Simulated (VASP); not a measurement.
Computed with PBE GGA with D3 dispersion (Becke-Johnson damping), VASP's PBE PAW potentials (set 64) (plane waves; VASP 6.6.1).

VASP ran on this input.

### POSCAR
```
Mo atom
1
   12.0000000000     0.0000000000     0.0000000000
    0.0000000000    12.5000000000     0.0000000000
    0.0000000000     0.0000000000    13.0000000000
Mo
1
Direct
  0.0000000000   0.0000000000   0.0000000000
```

KPOINTS:
```
Regular mesh
0
G
  1 1 1
0 0 0
```

### INCAR
```
ALGO=All
EDIFF=1E-6
ENCUT=520
GGA=PE
ISMEAR=0
ISPIN=2
ISYM=0
IVDW=12
LASPH=T
LCHARG=F
LMAXMIX=4
LORBIT=10
LREAL=F
LWAVE=F
MAGMOM=6
NELM=200
NUPDOWN=6
PREC=Normal
SIGMA=0.01
SYSTEM=Mo atom
```

POTCAR, in this order: Mo_sv (PBE.64 set). Program: vasp_gam. Read from the step before: WAVECAR.

The run wrote:

### OUTCAR
```
 ion  position               nearest neighbor table
   1  0.000  0.000  0.000-
 Subroutine IBZKPT returns following result:
 Found      1 irreducible k-points:

 Following reciprocal coordinates:
            Coordinates               Weight
  0.000000  0.000000  0.000000      1.000000
   k-points           NKPTS =      1   k-points in BZ     NKDIM =      1   number of bands    NBANDS=     14
   number of dos      NEDOS =    301   number of ions     NIONS =      1
   total plane-waves  NPLWV = 392000
   dimension x,y,z NGX =    70 NGY =   70 NGZ =   80
   dimension x,y,z NGXF=   140 NGYF=  140 NGZF=  160
   ions per type =               1
   PREC   = normal    normal or accurate (medium, high low for compatibility)
   ISTART =      1    job   : 0-new  1-cont  2-samecut
   ICHARG =      0    charge: 1-file 2-atom 10-const
   ISPIN  =      2    spin polarized calculation?
   LNONCOLLINEAR =      F non collinear calculations
   LSORBIT =      F    spin-orbit coupling
   INIWAV =      1    electr: 0-lowe 1-rand  2-diag
   ENCUT  =  520.0 eV  38.22 Ry    6.18 a.u.  22.31 23.24 24.17*2*pi/ulx,y,z
   NELM   =    200;   NELMIN=  2; NELMDL=  0     # of ELM steps
   EDIFF  = 0.1E-05   stopping-criterion for ELM
   LREAL  =      F    real-space projection
   NLSPLINE    = F    spline interpolate recip. space projectors
   LMAXMIX     =    4 max onsite mixed and CHGCAR
   VOSKOWN=      0    Vosko Wilk Nusair interpolation
   EDIFFG = 0.1E-04   stopping-criterion for IOM
   NSW    =      0    number of steps for IOM
   NBLOCK =      1;   KBLOCK =      1    inner block; outer block
   IBRION =     -1    ionic relax: 0-MD 1-quasi-New 2-CG
   NFREE  =      0    steps in history (QN), initial steepest desc. (CG)
   ISIF   =      2    stress and relaxation
   ISYM   =      0    0-nonsym 1-usesym 2-fastsym
   TEIN   =    0.0    initial temperature
   TEBEG  =    0.0;   TEEND  =   0.0 temperature during run
   SMASS  =  -3.00    Nose mass-parameter (am)
   PSTRESS=    0.0 pullay stress
   NELECT =      14.0000    total number of electrons
   EFERMI =   0.00;   METHOD = LEGACY
   ISMEAR =     0;   SIGMA  =   0.01  broadening in eV -4-tet -1-fermi 0-gaus
   IALGO  =     58    algorithm
   LDIAG  =      T    sub-space diagonalisation (order eigenvalues)
   IMIX   =      4    mixing-type and parameters
     AMIX     =   0.40;   BMIX     =  1.00
     AMIX_MAG =   1.60;   BMIX_MAG =  1.00
     AMIN     =   0.10
   GGA     = PE    functional components
   VOSKOWN =     0    Vosko Wilk Nusair interpolation
   LHFCALC =     F    Hartree Fock is set to
   LHFONE  =     F    Hartree Fock one center treatment
   AEXX    =    0.0000 exact exchange contribution
   IVDW    =    12    specifies the selected vdW correction
   LEPSILON=     F    determine dielectric tensor
   LRPA    =     F    only Hartree local field effects (RPA)
  energy-cutoff  :      520.00
  volume of cell :     1950.00
      direct lattice vectors                 reciprocal lattice vectors
    12.000000000  0.000000000  0.000000000     0.083333333  0.000000000  0.000000000
     0.000000000 12.500000000  0.000000000     0.000000000  0.080000000  0.000000000
     0.000000000  0.000000000 13.000000000     0.000000000  0.000000000  0.076923077
 k-point     1 :   0.0000 0.0000 0.0000  plane waves:   26244
 maximum number of plane-waves:     26244
```

**OSZICAR**
```
       N       E                     dE             d eps       ncg     rms           ort
SDA:   1    -0.464882636247E+01   -0.46488E+01    0.00000E+00    14   0.139E-08   0.000E+00
 trl   2    -0.464882636221E+01    0.25966E-09   -0.75205E-10    14   0.139E-08   0.121E-08
SDA:   3    -0.464882636211E+01    0.35993E-09   -0.75205E-10    14   0.906E-09   0.112E-08
   1 F= -.46494641E+01 E0= -.46494641E+01  d E =-.847593E-35  mag=     6.0000
```

File OUTCAR:
```
------------------------ aborting loop because EDIFF is reached ----------------------------------------
 Edisp (eV)   -0.00064
  FORCE on cell =-STRESS in cart. coord.  units (eV):
  Direction    XX          YY          ZZ          XY          YZ          ZX
  --------------------------------------------------------------------------------------
  Total      -0.01116    -0.01159    -0.01006     0.00000    -0.00000     0.00000
  in kB      -0.00917    -0.00953    -0.00826     0.00000    -0.00000     0.00000
  external pressure =       -0.01 kB  Pullay stress =        0.00 kB
  volume of cell :     1950.00
      direct lattice vectors                 reciprocal lattice vectors
    12.000000000  0.000000000  0.000000000     0.083333333  0.000000000  0.000000000
     0.000000000 12.500000000  0.000000000     0.000000000  0.080000000  0.000000000
     0.000000000  0.000000000 13.000000000     0.000000000  0.000000000  0.076923077
 POSITION                                       TOTAL-FORCE (eV/Angst)
 -----------------------------------------------------------------------------------
      0.00000      0.00000      0.00000         0.000001     -0.000001     -0.000000
 -----------------------------------------------------------------------------------
    total drift:                                0.000001     -0.000001     -0.000000
  FREE ENERGIE OF THE ION-ELECTRON SYSTEM (eV)
  ---------------------------------------------------
  free  energy   TOTEN  =        -4.6494641342 eV

  energy  without entropy=       -4.6494641342  energy(sigma->0) =       -4.64946413

 total charge

# of ion       s       p       d       tot
------------------------------------------
    1        2.268   5.940   4.022  12.230

 magnetization (x)

# of ion       s       p       d       tot
------------------------------------------
    1        0.274   0.015   4.022   4.311
```
(Selected blocks of OUTCAR.)

The six unpaired electrons are those of molybdenum's septet ground state, 4d⁵5s¹.

The cell is a free atom in a box.
